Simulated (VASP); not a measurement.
NiSe2 (fluorite): a LDA single-point calculation in VASP

INCAR

```
NBANDS = 18
LCHARG = .FALSE.
ISMEAR = -1
LWAVE = .FALSE.
ENCUT = 520
NSW = 0
LREAL = .FALSE.
EDIFF = 1E-7
SIGMA = 0.02
LASPH = .TRUE.
NELM = 120
PREC = Accurate
ISIF = 2
IBRION = -1
GGA = CA
```

KPOINTS

```
KPOINTS created by Atomic Simulation Environment
0
Gamma
8 8 8
0 0 0
```

KPOINTS_OPT

```
special points
6
Reciprocal
0.0000000000 0.0000000000 0.0000000000 1
0.5000000000 0.0000000000 0.5000000000 1
0.5000000000 0.2500000000 0.7500000000 1
0.3750000000 0.3750000000 0.7500000000 1
0.5000000000 0.5000000000 0.5000000000 1
0.6250000000 0.2500000000 0.6250000000 1
```

POSCAR

```
Ni Se
 1.0000000000000000
     0.0000000000000000    3.0028279742594504    3.0028279742594504
     3.0028279742594504    0.0000000000000000    3.0028279742594504
     3.0028279742594504    3.0028279742594504    0.0000000000000000
 Ni  Se
   1   2
Cartesian
 -0.0000000000000000  0.0000000000000000  0.0000000000000000
  1.5014139871297252  1.5014139871297252  1.5014139871297252
  4.5042419613891758  4.5042419613891758  4.5042419613891758
```

VASP ran with the recommended LDA PAW datasets (22 valence electrons in the cell).

Command

```
mpirun -np 1 vasp_std
```

OSZICAR

```
N       E                     dE             d eps       ncg     rms          rms(c)
DAV:   1     0.129525703744E+03    0.12953E+03   -0.97521E+03  1044   0.121E+03
DAV:   2    -0.486339987876E+01   -0.13439E+03   -0.12801E+03  1172   0.254E+02
DAV:   3    -0.155931132260E+02   -0.10730E+02   -0.10464E+02  1246   0.765E+01
DAV:   4    -0.158413008478E+02   -0.24819E+00   -0.24681E+00  1258   0.111E+01
DAV:   5    -0.158451176136E+02   -0.38168E-02   -0.38163E-02  1350   0.150E+00    0.135E+01
DAV:   6    -0.216957507432E+02   -0.58506E+01   -0.37771E+01  1112   0.113E+02    0.247E+01
DAV:   7    -0.151581921525E+02    0.65376E+01   -0.94197E+00  1230   0.773E+01    0.612E+00
DAV:   8    -0.149025680750E+02    0.25562E+00   -0.29601E+00  1252   0.258E+01    0.365E+00
DAV:   9    -0.148560361810E+02    0.46532E-01   -0.55258E-01  1268   0.978E+00    0.774E-01
DAV:  10    -0.148540140991E+02    0.20221E-02   -0.12408E-02  1354   0.121E+00    0.525E-01
DAV:  11    -0.148522394883E+02    0.17746E-02   -0.39639E-03  1342   0.715E-01    0.147E-01
DAV:  12    -0.148522230684E+02    0.16420E-04   -0.11804E-04  1148   0.711E-02    0.107E-01
DAV:  13    -0.148521355436E+02    0.87525E-04   -0.20717E-04  1268   0.233E-01    0.167E-02
DAV:  14    -0.148521358757E+02   -0.33212E-06   -0.24847E-05  1602   0.492E-02    0.915E-03
DAV:  15    -0.148521354286E+02    0.44717E-06   -0.13269E-06  1458   0.144E-02    0.455E-03
DAV:  16    -0.148521352528E+02    0.17571E-06   -0.53784E-07   950   0.110E-02    0.165E-04
DAV:  17    -0.148521352564E+02   -0.35209E-08   -0.62130E-08   568   0.157E-03
   1 F= -.14852135E+02 E0= -.14850023E+02  d E =-.422457E-02
       N       E                     dE             ncg
DAV:   1     0.211201443296E+04   -0.27372E+04      216
DAV:   2     0.133207032187E+04   -0.77994E+03      236
DAV:   3     0.127296452049E+04   -0.59106E+02      286
DAV:   4     0.127187313508E+04   -0.10914E+01      264
DAV:   5     0.127185205604E+04   -0.21079E-01      294
DAV:   6     0.127185127785E+04   -0.77819E-03      284
DAV:   7     0.127185126090E+04   -0.16943E-04      292
DAV:   8     0.127185126028E+04   -0.62753E-06      228
DAV:   9     0.127185126027E+04   -0.90113E-08      222
```

From OUTCAR

```
k-points           NKPTS =     29   k-points in BZ     NKDIM =     29   number of bands    NBANDS=     18

   NELECT =      22.0000    total number of electrons

   dimension x,y,z NGX =    32 NGY =   32 NGZ =   32
   dimension x,y,z NGXF=    64 NGYF=   64 NGZF=   64

  energy-cutoff  :      520.00
  volume of cell :       54.15
      direct lattice vectors                 reciprocal lattice vectors
     0.000000000  3.002827974  3.002827974    -0.166509705  0.166509705  0.166509705
     3.002827974  0.000000000  3.002827974     0.166509705 -0.166509705  0.166509705
     3.002827974  3.002827974  0.000000000     0.166509705  0.166509705 -0.166509705

 k-points in reciprocal lattice and weights: KPOINTS created by Atomic Simulation Env
   0.00000000  0.00000000  0.00000000       0.002
   0.12500000  0.00000000  0.00000000       0.016
   0.25000000  0.00000000  0.00000000       0.016
   0.37500000  0.00000000  0.00000000       0.016
   0.50000000  0.00000000  0.00000000       0.008
   0.12500000  0.12500000  0.00000000       0.012
   0.25000000  0.12500000  0.00000000       0.047
   0.37500000  0.12500000  0.00000000       0.047
   ...

 E-fermi :   6.3795

 k-point     1 :       0.0000    0.0000    0.0000
  band No.  band energies     occupation
      1      -9.7212      2.00000
      2      -4.9242      2.00000
      3       1.1665      2.00000
      4       1.1665      2.00000
      5       1.1665      2.00000
      6       4.2832      2.00000
      7       4.2832      2.00000
      8       5.8890      2.00000
      9       5.8890      2.00000
     10       5.8890      2.00000
     11       6.1406      1.99999
     12       6.1406      1.99999
     13       6.1406      1.99999
     14       9.8501      0.00000
     15       9.8501      0.00000
     16       9.8501      0.00000
     17      10.1509      0.00000
     18      13.5735      0.00000

 k-point     2 :       0.1250    0.0000    0.0000
  band No.  band energies     occupation
      1      -9.5790      2.00000
      2      -5.1969      2.00000
      3       1.2407      2.00000
      4       1.2407      2.00000
      5       1.4328      2.00000
      6       4.1477      2.00000
      7       4.1477      2.00000
      8       4.8354      2.00000
      9       5.4825      2.00000
     10       5.4825      2.00000
     11       6.1844      1.99988
     12       6.2782      1.98747
     13       6.2782      1.98747
     14       9.9860      0.00000
     15      10.2618      0.00000
     16      10.2618      0.00000
     17      11.1859      0.00000
     18      14.1178      0.00000

 k-point     3 :       0.2500    0.0000    0.0000
  band No.  band energies     occupation
      1      -9.1638      2.00000
      2      -5.8830      2.00000
      3       1.4568      2.00000
      4       1.4568      2.00000
      5       1.9990      2.00000
      6       3.6083      2.00000
      7       3.7814      2.00000
      8       3.7814      2.00000
      9       4.8972      2.00000
     10       4.8972      2.00000
     11       5.6527      2.00000
     12       6.3281      1.85782
     13       6.3281      1.85782
     14      10.5101      0.00000
     15      11.3522      0.00000
     16      11.3522      0.00000
     17      13.1959      0.00000
     18      15.5584      0.00000

 k-point     4 :       0.3750    0.0000    0.0000
  band No.  band energies     occupation
      1      -8.5116      2.00000
      2      -6.7627      2.00000
      3       1.7778      2.00000
      4       1.7778      2.00000
      5       2.2046      2.00000
      6       3.1252      2.00000
      7       3.2888      2.00000
      8       3.2888      2.00000
      9       4.4883      2.00000
     10       4.4883      2.00000
     11       5.1489      2.00000
     12       6.3319      1.83032
     13       6.3319      1.83032
     14      11.4494      0.00000
     15      12.8660      0.00000
     16      12.8660      0.00000
     17      14.3315      0.00000
     18      17.1884      0.00000

 k-point     5 :       0.5000    0.0000    0.0000
  band No.  band energies     occupation
      1      -7.7495      2.00000
      2      -7.6100      2.00000
      3       1.9989      2.00000
      4       1.9989      2.00000
      5       2.0497      2.00000
      6       2.9881      2.00000
      7       2.9881      2.00000
      8       3.2240      2.00000
      9       4.3530      2.00000
     10       4.3530      2.00000
     11       4.9503      2.00000
     12       6.3309      1.83834
     13       6.3309      1.83834
     14      12.3995      0.00000
     15      13.5980      0.00000
     16      14.0471      0.00000
     17      14.0471      0.00000
     18      16.2555      0.00000

 k-point     6 :       0.1250    0.1250    0.0000
  band No.  band energies     occupation
      1      -9.5336      2.00000
      2      -5.2574      2.00000
      3       1.0913      2.00000
      4       1.0913      2.00000
      5       1.8467      2.00000
      6       3.6039      2.00000
      7       4.3129      2.00000
      8       4.9337      2.00000
      9       5.1857      2.00000
     10       5.1857      2.00000
     11       6.2146      1.99947
     12       6.6124      0.00002
     13       6.6124      0.00002
     14       9.3305      0.00000
     15      10.7948      0.00000
     16      10.7948      0.00000
     17      11.0367      0.00000
     18      13.6876      0.00000

 k-point     7 :       0.2500    0.1250    0.0000
  band No.  band energies     occupation
      1      -9.2159      2.00000
      2      -5.7384      2.00000
      3       1.1035      2.00000
      4       1.1351      2.00000
      5       2.5248      2.00000
      6       2.6284      2.00000
      7       4.2412      2.00000
      8       4.2433      2.00000
      9       4.7044      2.00000
     10       4.9688      2.00000
     11       6.2394      1.99818
     12       6.4762      0.01575
     13       6.7410      0.00000
     14       9.3816      0.00000
     15      11.6421      0.00000
     16      11.9133      0.00000
     17      12.3849      0.00000
     18      14.3580      0.00000

 k-point     8 :       0.3750    0.1250    0.0000
  band No.  band energies     occupation
      1      -8.6564      2.00000
      2      -6.4836      2.00000
      3       1.2760      2.00000
      4       1.2888      2.00000
      5       1.6467      2.00000
      6       3.2921      2.00000
      7       3.7688      2.00000
      8       3.8783      2.00000
      9       4.3928      2.00000
     10       4.7374      2.00000
     11       5.7682      2.00000
     12       6.3982      0.56410
     13       6.6533      0.00000
     14      10.1229      0.00000
     15      12.8563      0.00000
     16      13.3931      0.00000
     17      14.0751      0.00000
     18      15.9153      0.00000

 k-point     9 :       0.5000    0.1250    0.0000
  band No.  band energies     occupation
      1      -7.9171      2.00000
      2      -7.3304      2.00000
      3       1.0172      2.00000
      4       1.4732      2.00000
      5       1.6441      2.00000
      6       3.2649      2.00000
      7       3.5217      2.00000
      8       3.9377      2.00000
      9       4.4014      2.00000
     10       4.5134      2.00000
     11       5.2704      2.00000
     12       6.5114      0.00272
     13       6.5194      0.00183
     14      11.3222      0.00000
     15      13.4556      0.00000
     16      14.2855      0.00000
     17      14.3972      0.00000
     18      16.4676      0.00000

 k-point    10 :      -0.3750    0.1250    0.0000
  band No.  band energies     occupation
      1      -8.1661      2.00000
      2      -7.0699      2.00000
      3       0.7713      2.00000
      4       1.8293      2.00000
      5       2.0751      2.00000
      6       2.7487      2.00000
      7       3.5205      2.00000
      8       3.9715      2.00000
      9       4.3737      2.00000
     10       4.5888      2.00000
     11       5.2514      2.00000
     12       6.3821      0.93450
     13       6.7368      0.00000
     14      11.4023      0.00000
     15      12.8976      0.00000
     16      13.5931      0.00000
     17      14.6892      0.00000
     18      15.8856      0.00000

 k-point    11 :      -0.2500    0.1250    0.0000
  band No.  band energies     occupation
      1      -8.8605      2.00000
      2      -6.2501      2.00000
      3       0.7822      2.00000
      4       1.9280      2.00000
      5       2.5290      2.00000
      6       2.9022      2.00000
      7       3.0212      2.00000
      8       4.2301      2.00000
      9       4.4573      2.00000
     10       4.9147      2.00000
     11       5.5510      2.00000
     12       6.2726      1.99047
     13       6.9460      0.00000
     14      10.4563      0.00000
     15      11.4364      0.00000
     16      13.1864      0.00000
     17      13.4474      0.00000
     18      15.6836      0.00000

 ...

  Total       -2.0727842     -2.0727842     -2.0727842      0.0000000      0.0000000      0.0000000
  in kB      -61.3258136    -61.3258136    -61.3258136      0.0000000      0.0000000      0.0000000
  external PRESSURE =     -61.3258136 kB  Pullay stress =       0.0000000 kB

 POSITION                                       TOTAL-FORCE (eV/Angst)
 -----------------------------------------------------------------------------------
      0.00000      0.00000      0.00000        -0.000000      0.000000     -0.000000
      1.50141      1.50141      1.50141         0.000000     -0.000000      0.000000
      4.50424      4.50424      4.50424        -0.000000      0.000000     -0.000000
 -----------------------------------------------------------------------------------
    total drift:                                0.000000     -0.000000      0.000000

  FREE ENERGIE OF THE ION-ELECTRON SYSTEM (eV)
  ---------------------------------------------------
  free  energy   TOTEN  =       -14.8521352564 eV

  energy  without entropy=      -14.8479106912  energy(sigma->0) =      -14.85002297
```

```json
{
  "gap between bands v and c": "-2.00 eV (bands overlap: a metal)",
  "least direct gap": "0.00 eV",
  "pressure": "-6.1 GPa"
}
```

Band v is the last that the valence electrons fill when counted band by band, and c is the next.

The run took about 29 s on one core of a shared host (Intel Xeon Platinum 8488C) and held 0.18 GiB at most.
